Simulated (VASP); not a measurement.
Computed with RPBE GGA, VASP's PBE PAW potentials (set 64) (plane waves; VASP). For the first row: Numerical set-up: 520 eV cut-off, 18×18×10 Γ-centred mesh, first-order Methfessel-Paxton smearing of 0.10 eV, potentials Be.

| system | energy (eV/atom) |
|---|---|
| Be (hcp) | -3.5125 |
| Be atom | -0.0707 |

The atom is in its closed-shell singlet state, in a large box without symmetry; no zero-point energy is added.

The cohesive energy of Be is -0.0707 − (-3.5125) = 3.442 eV/atom. Measured: 3.320 eV/atom at 0 K (as given by Kittel, Introduction to Solid State Physics (2005); 0 K, 1 atm; zero-point vibration energy not added).

The solid is elemental Be in the hcp structure.
